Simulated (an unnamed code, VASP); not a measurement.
# WS2 (armchair WS2 ribbon N=5 bare edges) in two plane-wave programs, part 3 of 3

Wanted: the spread between two codes on one cell, functional and k mesh. Of the first pair: The structure shown is the start of the unnamed-code relaxation below; VASP solves that cell, so the two are compared at the walk's first step.

VASP 6.6.1 and the unnamed code.

So far. Step 4 (Side by side): The forces differ by 34 meV/Å r.m.s., which is 4.0 % of the r.m.s. force of 0.842 eV/Å (both taken over all components). Moments aren't recorded for both runs of this pair, so they may hold unlike magnetic states. Step 6 (unnamed code: relaxation, PBE): This is the run of step 2 again, met here at its other cell.

## Step 7: VASP: single point, PBE, cell relaxed in part, pair 2

Level of this step: PBE, zero-moment start; plane waves and PAW (W, S) (VASP).

The same cell, functional, mesh and smearing now go to VASP, with its own data sets.

INCAR reads:

```
SYSTEM = WS2
PREC = Accurate
ENCUT = 600
EDIFF = 1E-06
NELM = 200
ISMEAR = -1
SIGMA = 0.05
LREAL = .FALSE.
ALGO = Normal
GGA = PE
NBANDS = 67
ISPIN = 2
MAGMOM = -0 0 -0 0 0 0 0 -0 -0 0 0 0 0 0 0
LASPH = .TRUE.
LMAXMIX = 4
LORBIT = 11
LWAVE = .FALSE.
LCHARG = .FALSE.
ISIF = 2
GGA_COMPAT = .FALSE.
KPAR = 4
```

POSCAR reads:

```
WS2
1.0
   13.3600000000      0.0000000000      0.0000000000
    0.0000000000     10.1400000000      0.0000000000
    0.0000000000      0.0000000000      5.4608327841
W S
5 10
Direct
    0.2811219606      0.5000000000      0.0340123198
    0.5000000000      0.5000000000      0.9842764750
    0.7188780394      0.5000000000      0.0340123198
    0.3722396110      0.5000000000      0.5101422098
    0.6277603890      0.5000000000      0.5101422098
    0.2531765562      0.6577455162      0.3235346314
    0.2531765562      0.3422544838      0.3235346314
    0.5000000000      0.6469952345      0.3357096985
    0.5000000000      0.3530047655      0.3357096985
    0.7468234438      0.6577455162      0.3235346314
    0.7468234438      0.3422544838      0.3235346314
    0.3819076110      0.6614012823      0.8237974683
    0.3819076110      0.3385987177      0.8237974683
    0.6180923890      0.6614012823      0.8237974683
    0.6180923890      0.3385987177      0.8237974683
```

KPOINTS reads:

```
Automatic mesh
0
Gamma
1 1 15
0 0 0
```

PAW data sets: W and S (PBE family, release 64).

Launch:

```sh
mpirun -np 4 vasp_std
```

Output:

```text
[... set-up lines as in an earlier step ...]
 entering main loop
       N       E                     dE             d eps       ncg     rms          rms(c)
DAV:   1     0.635391327842E+03    0.63539E+03   -0.34696E+04  2144   0.117E+03
DAV:   2    -0.229149809946E+02   -0.65831E+03   -0.62277E+03  3125   0.219E+02
DAV:   3    -0.117076392391E+03   -0.94161E+02   -0.92819E+02  2624   0.875E+01
DAV:   4    -0.120100762988E+03   -0.30244E+01   -0.30010E+01  2920   0.178E+01
[...]
DAV:  22    -0.110267676802E+03   -0.48183E-05   -0.36528E-07  1880   0.169E-03    0.332E-03
DAV:  23    -0.110267680892E+03   -0.40895E-05   -0.11203E-06  1932   0.210E-03    0.198E-03
DAV:  24    -0.110267680986E+03   -0.94388E-07   -0.94393E-08  1896   0.941E-04
   1 F= -.11026768E+03 E0= -.11026513E+03  d E =-.509961E-02  mag=    -0.0000
```

Hardware: 4 MPI ranks of Intel Xeon 6975P-C (Granite Rapids), shared host.

OUTCAR, selected parts (step 7):

```text
  Total       -1.0968911     -0.5630390     -1.2210146      0.0000000      0.0000000      0.0000000
  in kB       -2.3755861     -1.2193988     -2.6444062      0.0000000      0.0000000      0.0000000
  external PRESSURE =      -2.0797971 kB  Pullay stress =       0.0000000 kB

 POSITION                                       TOTAL-FORCE (eV/Angst)
 -----------------------------------------------------------------------------------
      3.75579      5.07000      0.18574         0.103619     -0.000000      0.027481
      6.68000      5.07000      5.37497         0.000000     -0.000000     -0.037335
      9.60421      5.07000      0.18574        -0.103619     -0.000000      0.027481
      4.97312      5.07000      2.78580         0.015642     -0.000000     -0.012584
      8.38688      5.07000      2.78580        -0.015642     -0.000000     -0.012584
      3.38244      6.66954      1.76677         0.028268     -0.029165      0.000424
      3.38244      3.47046      1.76677         0.028268      0.029165      0.000424
      6.68000      6.56053      1.83325         0.000000     -0.066080     -0.001846
      6.68000      3.57947      1.83325         0.000000      0.066080     -0.001846
      9.97756      6.66954      1.76677        -0.028268     -0.029165      0.000424
      9.97756      3.47046      1.76677        -0.028268      0.029165      0.000424
      5.10229      6.70661      4.49862         0.008355     -0.051822      0.002384
      5.10229      3.43339      4.49862         0.008355      0.051822      0.002384
      8.25771      6.70661      4.49862        -0.008355     -0.051822      0.002384
      8.25771      3.43339      4.49862        -0.008355      0.051822      0.002384
 -----------------------------------------------------------------------------------
    total drift:                                0.000000      0.000000     -0.000238

  FREE ENERGIE OF THE ION-ELECTRON SYSTEM (eV)
  ---------------------------------------------------
  free  energy   TOTEN  =      -110.2676809863 eV

  energy  without entropy=     -110.2625813807  energy(sigma->0) =     -110.26513118

 magnetization (x)
# of ion       s       p       d       tot
------------------------------------------
    1        0.000  -0.000   0.000   0.000
    2       -0.000  -0.000  -0.000  -0.000
    3        0.000  -0.000   0.000   0.000
    4       -0.000   0.000  -0.000  -0.000
    5       -0.000   0.000  -0.000  -0.000
    6        0.000   0.000   0.000   0.000
    7        0.000   0.000   0.000   0.000
    8        0.000   0.000   0.000   0.000
    9        0.000   0.000   0.000   0.000
   10        0.000   0.000   0.000   0.000
   11        0.000   0.000   0.000   0.000
   12        0.000  -0.000   0.000  -0.000
   13        0.000  -0.000   0.000  -0.000
   14        0.000  -0.000   0.000  -0.000
   15        0.000  -0.000   0.000  -0.000
--------------------------------------------------
tot          0.000   0.000   0.000   0.000

[... 1 part as in an earlier step ...]

[... 2 further parts left out ...]
[key lines of the parts left out:]
E-fermi :  -1.0937
```

## Step 8: Side by side

What differs besides the data sets and the points named for the pairs above, as far as they apply: the data sets hold 130 valence electrons in the unnamed code (on its default PAW (the set named soft_2) files) and 90 in VASP; the cutoff is 420 eV in the unnamed code and 600 eV in VASP; the unnamed code's pressure holds a Pulay correction, VASP's none. Total energies have different zeros and are not compared.

Both answers:

```tsv
quantity	unnamed code	VASP	difference
pressure (GPa)	0.01	-0.21	+0.22
```

Forces on 7 of the 15 atoms, those with the largest forces and the largest differences (eV/Å; atoms numbered as in POSCAR):

```tsv
atom	unnamed code x, y, z	VASP x, y, z
W1	0.001, 0.000, 0.003	0.104, 0.000, 0.027
W3	-0.001, 0.000, 0.003	-0.104, 0.000, 0.027
S8	0.000, 0.003, 0.002	0.000, -0.066, -0.002
S9	0.000, -0.003, 0.002	0.000, 0.066, -0.002
S12	0.004, 0.000, -0.001	0.008, -0.052, 0.002
S13	0.004, 0.000, -0.001	0.008, 0.052, 0.002
S14	-0.004, 0.000, -0.001	-0.008, -0.052, 0.002
```

The forces differ by 34 meV/Å r.m.s., where the r.m.s. force is 0.004 eV/Å in the unnamed code and 0.034 eV/Å in VASP: the atoms lie near their places of rest in the unnamed code, so a percentage would say little (all taken over all components).

## Step 9: Results

```json
{
 "r.m.s. force difference (single point, PBE, start cell, pair 1)": "4.0 % of the r.m.s. force",
 "r.m.s. force difference (single point, PBE, cell relaxed in part, pair 2)": "34 meV/Å"
}
```

In words: The r.m.s. force difference is 34 meV/Å (single point, PBE, cell relaxed in part, pair 2), beyond the 12 meV/Å picked in this series as the mark of a large difference. The data sets hold unlike numbers of valence electrons (130 in the unnamed code and 90 in VASP), so part of the differences may come from the potentials. Single point, PBE, start cell, pair 1, VASP with the data sets W_sv and S and a cutoff of 400 eV: r.m.s. force difference goes from 34 to 2.9 meV/Å. What causes the difference of the single point, PBE, cell relaxed in part, pair 2 pair stays open here. Such differences can come from data sets, numerical settings and the points named under the comparisons, not from the functional's error against experiment.

[Lines on the potential files, build, host, timing and source positions are cut from VASP's logs without a mark.]

[Logs are printed without paths, hosts, clocks, repeated set-up lines and the standing remarks that a program may print on its own settings, such as how far it seeks lower states.]

[Hosts, paths, dates, database ids (printed as entryN), source tags and the programs' standing remarks are cut or masked in the printed files.]

[VASP runs that did not converge can be left out without a line of their own.]
